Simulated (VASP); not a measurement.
# Ba: surface energy and work function by face, part 3 of 6

Which face of Ba is cheapest, and which holds its electrons hardest?

VASP 6.6.1; PBE; plane waves and PAW (Ba_sv).

So far. Step 3 (The bulk reference, job self-consistent run, k-mesh …): The run ends at a pressure of 0.03 GPa. Step 4 (Relaxing the slab, 7 atoms, face Ba(110)): The run ended after 4 ionic steps, 0.004 eV below its first step, once the forces on the free atoms met EDIFFG = -0.03.

## 5. Potential and states of the slab, 7 atoms, face Ba(110)

A static run writes the electrostatic potential without exchange and correlation (LVHAR), which is flat in the vacuum and gives the level to count from. The dipole correction cancels the field that unlike faces would set up across the vacuum.

The input, INCAR:

```
SYSTEM = Ba
PREC = Normal
ENCUT = 320
EDIFF = 1E-06
NELM = 120
ISMEAR = 1
SIGMA = 0.15
LREAL = .FALSE.
ALGO = Fast
GGA = PE
NBANDS = 43
LORBIT = 11
LWAVE = .FALSE.
LCHARG = .TRUE.
KPAR = 4
LASPH = .TRUE.
IDIPOL = 3
LDIPOL = .TRUE.
DIPOL = 0.5 0.5 0.5
LVHAR = .TRUE.
LVACPOTAV = .TRUE.
NEDOS = 1500
```

The input, POSCAR:

```
Ba
1.0
    5.0230657666      0.0000000000      0.0000000000
    2.5115328833      3.5518438659      0.0000000000
    0.0000000000      0.0000000000     36.3110631955
Ba
7
Direct
    0.0000000000      0.0000000000      0.2071275420
    0.5000000000      0.0000000000      0.3036050758
    0.0000000000      0.0000000000      0.4023234967
    0.5000000000      0.0000000000      0.5000000000
    0.0000000000      0.0000000000      0.5976765033
    0.5000000000      0.0000000000      0.6963949242
    0.0000000000      0.0000000000      0.7928724580
```

The input, KPOINTS:

```
Automatic mesh
0
Gamma
9 9 1
0 0 0
```

The projector-augmented-wave data sets are Ba_sv (PBE family, release 64).

Started as:

```sh
mpirun -np 4 vasp_std
```

Output:

```text
[... set-up lines as in an earlier step ...]
 entering main loop
       N       E                     dE             d eps       ncg     rms          rms(c)
DAV:   1     0.557533949235E+03    0.55753E+03   -0.21794E+04  2430   0.870E+02
DAV:   2     0.501135619644E+02   -0.50742E+03   -0.50210E+03  2866   0.237E+02
DAV:   3    -0.100021486757E+02   -0.60116E+02   -0.59390E+02  3009   0.805E+01
DAV:   4    -0.135831375382E+02   -0.35810E+01   -0.35514E+01  3468   0.182E+01
DAV:   5    -0.137016976801E+02   -0.11856E+00   -0.11756E+00  3385   0.293E+00    0.463E+00
RMM:   6    -0.158831823651E+02   -0.21815E+01   -0.11190E+01  2909   0.371E+00    0.538E+00
RMM:   7    -0.128683589718E+02    0.30148E+01   -0.12815E+00  2861   0.229E+00    0.260E+00
RMM:   8    -0.126162506965E+02    0.25211E+00   -0.85405E-01  2906   0.174E+00    0.113E+00
RMM:   9    -0.126140092111E+02    0.22415E-02   -0.75959E-01  3034   0.113E+00    0.383E-01
RMM:  10    -0.126324244196E+02   -0.18415E-01   -0.27161E-01  3123   0.599E-01    0.216E-01
RMM:  11    -0.126439724841E+02   -0.11548E-01   -0.11592E-01  3040   0.422E-01    0.165E-01
RMM:  12    -0.126514519259E+02   -0.74794E-02   -0.75090E-02  2947   0.237E-01    0.966E-02
RMM:  13    -0.126554154500E+02   -0.39635E-02   -0.39870E-02  3059   0.156E-01    0.587E-02
RMM:  14    -0.126576879770E+02   -0.22725E-02   -0.26424E-02  2871   0.126E-01    0.339E-02
RMM:  15    -0.126592614064E+02   -0.15734E-02   -0.14504E-02  2893   0.762E-02    0.278E-02
RMM:  16    -0.126599743383E+02   -0.71293E-03   -0.90352E-03  2860   0.734E-02    0.104E-02
RMM:  17    -0.126607899702E+02   -0.81563E-03   -0.58182E-03  2712   0.475E-02    0.141E-02
WARNING in EDDRMM: call to ZHEGV failed, returncode =   8  4     29
RMM:  18    -0.126613513252E+02   -0.56135E-03   -0.37907E-03  2723   0.405E-02    0.605E-03
RMM:  19    -0.126617127366E+02   -0.36141E-03   -0.26505E-03  2467   0.265E-02    0.540E-03
RMM:  20    -0.126619317197E+02   -0.21898E-03   -0.16846E-03  2379   0.199E-02    0.569E-03
RMM:  21    -0.126620539960E+02   -0.12228E-03   -0.11455E-03  2255   0.155E-02    0.564E-03
RMM:  22    -0.126621328736E+02   -0.78878E-04   -0.78140E-04  2177   0.127E-02    0.523E-03
RMM:  23    -0.126621835955E+02   -0.50722E-04   -0.54175E-04  2237   0.107E-02    0.393E-03
RMM:  24    -0.126622187559E+02   -0.35160E-04   -0.37752E-04  2171   0.943E-03    0.180E-03
RMM:  25    -0.126622457081E+02   -0.26952E-04   -0.26787E-04  1755   0.665E-03    0.169E-03
WARNING in EDDRMM: call to ZHEGV failed, returncode =   6  3     31
RMM:  26    -0.126622656116E+02   -0.19903E-04   -0.20233E-04  1694   0.530E-03    0.144E-03
RMM:  27    -0.126622809906E+02   -0.15379E-04   -0.15353E-04  1362   0.408E-03    0.198E-03
RMM:  28    -0.126622936189E+02   -0.12628E-04   -0.12621E-04  1243   0.337E-03    0.237E-03
RMM:  29    -0.126623038721E+02   -0.10253E-04   -0.99351E-05  1166   0.285E-03    0.309E-03
RMM:  30    -0.126623128526E+02   -0.89805E-05   -0.85962E-05  1146   0.254E-03    0.378E-03
RMM:  31    -0.126623191216E+02   -0.62690E-05   -0.67334E-05  1091   0.229E-03    0.390E-03
RMM:  32    -0.126623247397E+02   -0.56181E-05   -0.57864E-05  1069   0.213E-03    0.416E-03
RMM:  33    -0.126623294195E+02   -0.46798E-05   -0.46590E-05  1029   0.196E-03    0.444E-03
RMM:  34    -0.126623336090E+02   -0.41895E-05   -0.40292E-05  1018   0.182E-03    0.477E-03
RMM:  35    -0.126623368137E+02   -0.32047E-05   -0.32582E-05   988   0.171E-03    0.500E-03
WARNING in EDDRMM: call to ZHEGV failed, returncode =   8  4     30
RMM:  36    -0.126623397896E+02   -0.29760E-05   -0.27904E-05   989   0.162E-03    0.524E-03
RMM:  37    -0.126623434739E+02   -0.36843E-05   -0.24722E-05  1130   0.163E-03    0.581E-03
WARNING in EDDRMM: call to ZHEGV failed, returncode =   8  4     35
RMM:  38    -0.126623452056E+02   -0.17317E-05   -0.19337E-05   940   0.142E-03    0.594E-03
RMM:  39    -0.126623466665E+02   -0.14610E-05   -0.15658E-05   923   0.136E-03    0.608E-03
RMM:  40    -0.126623480510E+02   -0.13845E-05   -0.12364E-05   915   0.132E-03    0.625E-03
RMM:  41    -0.126623493419E+02   -0.12909E-05   -0.93469E-06   955   0.133E-03    0.644E-03
RMM:  42    -0.126623504231E+02   -0.10812E-05   -0.81636E-06   934   0.132E-03    0.661E-03
RMM:  43    -0.126623518878E+02   -0.14647E-05   -0.61167E-06  1098   0.142E-03    0.692E-03
RMM:  44    -0.126623523480E+02   -0.46029E-06   -0.44095E-06   926   0.127E-03
 -----------------------------------------------------------------------------
|                                                                             |
|           W    W    AA    RRRRR   N    N  II  N    N   GGGG   !!!           |
|           W    W   A  A   R    R  NN   N  II  NN   N  G    G  !!!           |
|           W    W  A    A  R    R  N N  N  II  N N  N  G       !!!           |
|           W WW W  AAAAAA  RRRRR   N  N N  II  N  N N  G  GGG   !            |
|           WW  WW  A    A  R   R   N   NN  II  N   NN  G    G                |
|           W    W  A    A  R    R  N    N  II  N    N   GGGG   !!!           |
|                                                                             |
|     Did not find any points to average over, which means that no vacuum     |
|     field-free region was found. Please increase the size of  your cell     |
|     in the dimension of the dipole correction to obtain accurate            |
|     workfunction values.                                                    |
|                                                                             |
 -----------------------------------------------------------------------------

   1 F= -.12662352E+02 E0= -.12664831E+02  d E =0.743458E-02
```

Run time: 1.7 min. Hardware: 4 MPI ranks of AMD EPYC 9R45, shared host; peak memory 1.7 GiB.

OUTCAR, selected parts (step 5):

```text
   NELECT =      70.0000    total number of electrons

 dipolmoment           0.000000      0.000000     -0.000000 electrons x Angstroem

 E-fermi :   0.4443

 k-point     1 :       0.0000    0.0000    0.0000
  band No.  band energies     occupation
    ...
     31      -1.7655      2.00000
     32      -1.3920      2.00000
     33      -0.9891      2.00000
     34      -0.6703      2.00000
     35      -0.4902      2.00000
     36       1.1417     -0.00000
     37       1.1808     -0.00000
     38       1.3069     -0.00000
     39       1.4528     -0.00000
     40       1.5278     -0.00000
    ...

  Total       -0.3047302      0.2686449     -0.2485313     -0.0000000      0.0000000      0.0000000
  in kB       -0.7536409      0.6643966     -0.6146529     -0.0000000      0.0000000      0.0000000
  external PRESSURE =      -0.2346324 kB  Pullay stress =       0.0000000 kB

 POSITION                                       TOTAL-FORCE (eV/Angst)
 -----------------------------------------------------------------------------------
      0.00000      0.00000      7.52102         0.000000      0.000000      0.017165
      2.51153      0.00000     11.02422        -0.000000     -0.000000     -0.013025
      0.00000      0.00000     14.60879         0.000000     -0.000000     -0.012545
      2.51153      0.00000     18.15553         0.000000      0.000000     -0.000000
      0.00000      0.00000     21.70227         0.000000      0.000000      0.012545
      2.51153      0.00000     25.28684        -0.000000      0.000000      0.013025
      0.00000      0.00000     28.79004         0.000000      0.000000     -0.017165
 -----------------------------------------------------------------------------------
    total drift:                                0.000000     -0.000000     -0.000000

  FREE ENERGIE OF THE ION-ELECTRON SYSTEM (eV)
  ---------------------------------------------------
  free  energy   TOTEN  =       -12.6623523480 eV

  energy  without entropy=      -12.6697869297  energy(sigma->0) =      -12.66483054

 vacuum level on the upper side and lower side of the slab         2.813         2.813

[... 7 parts as in an earlier step ...]

[... 10 further parts left out ...]
```

This step gave:

```
electronic cycles                          : 44
Fermi energy                               : 0.4443 eV
dipole moment                              : 0, 0, 0 e·Å
vacuum levels                              : 2.813, 2.813 eV
work functions of the upper and lower face : 2.369, 2.369 eV
```

Zero at the Fermi level. Planar average of the electrostatic potential against height:

```csv
height (Å),planar average of the electrostatic potential (eV)
0,2.37
1,2.37
2,2.37
3,2.37
4,2.32
5,2.03
6,0.655
7,-3.88
8,-3.77
9,1.09
10,-0.655
11,-5.07
12,-0.980
13,1.35
14,-3.06
15,-4.14
16,0.896
17,-0.0535
18,-4.91
19,-1.69
20,1.43
21,-2.52
22,-4.53
23,0.539
24,0.508
25,-4.53
26,-2.39
27,1.41
28,-2.05
29,-5.00
30,-0.480
31,1.80
32,2.27
33,2.36
34,2.37
35,2.37
36,2.37
```

Density of states in the PAW spheres, an atom over height of the layer and energy from the Fermi level.

Ten even steps from '_' (0.000 states/eV) to '@' (0.595 states/eV), each cell a mean:
```
@@@@@@%%@@@@@@
**++++**++++**
**##########**
--==========--
..............
______________
______________
______________
______________
______________
______________
______________
______________
______________
______________
______________
______________
______________
______________
______________
______________
______________
```
Columns: height of the layer (Å) from 7.5 to 28.8; rows upwards: energy from the Fermi level (eV) from -7.9 to 0.5.

Valence density in the ca plane at fractional y = 0.000, with atoms of Ba within 0.2 Å of it. It is the smooth field of the valence electrons, not physical close to the nuclei.

Ten even steps from '0' (0.0 e/Å³) to '9' (1.3 e/Å³), each cell a mean:
```
00000001597697200000000000028968941000000000
00000000379984100000000000014899620000000000
01000000124431000000110000001344200000000000
44310000001100000012442100000011000000000000
99851000000000000137997310000000000000000000
86983000000000000169779620000000000000000000
74883000000000000269549720000000000000000000
99972000000000000159999510000000000000000000
67631000000000000025775200000000000000000000
22100000012210000001221000000122100000000000
00000000147752000000000000013676410000000000
00000001489995100000000000026999830000000000
00000001695497200000000000038846951000000000
```
Columns run along c (16.0 Å, from fractional 0.49 to 0.93 of the cell), rows up along a (5.0 Å). Atoms in or near the plane, at fractional coordinates: Ba at (0.50, 0.50), Ba at (0.60, 0.00), Ba at (0.70, 0.50), Ba at (0.79, 0.00).

The map of layer states is cut here 0.5 eV above the Fermi level, so it leaves out the states above that.

The vacuum level lies 2.37 eV above the Fermi level at the upper face; both faces agree, as the slab has next to no dipole.

The program warns that it found no field-free vacuum at its default tolerance, so these levels carry more doubt.

On this mesh the fine structure of the density of states is sampling noise, and high empty states may be cut by the number of bands.

(Continued in part 4 of 6.)

[Lines on the potential files, build, host, timing and source positions are cut from VASP's logs without a mark.]

[Logs are printed without paths, hosts, clocks, repeated set-up lines and the standing remarks that a program may print on its own settings, such as how far it seeks lower states.]

[Hosts, paths, dates, database ids (printed as entryN), source tags and the programs' standing remarks are cut or masked in the printed files.]

[Runs that stopped without an error message from VASP are left out.]

[In band tables of VASP the shares of atoms and orbitals are scaled to a sum of 1 inside the atoms' spheres.]
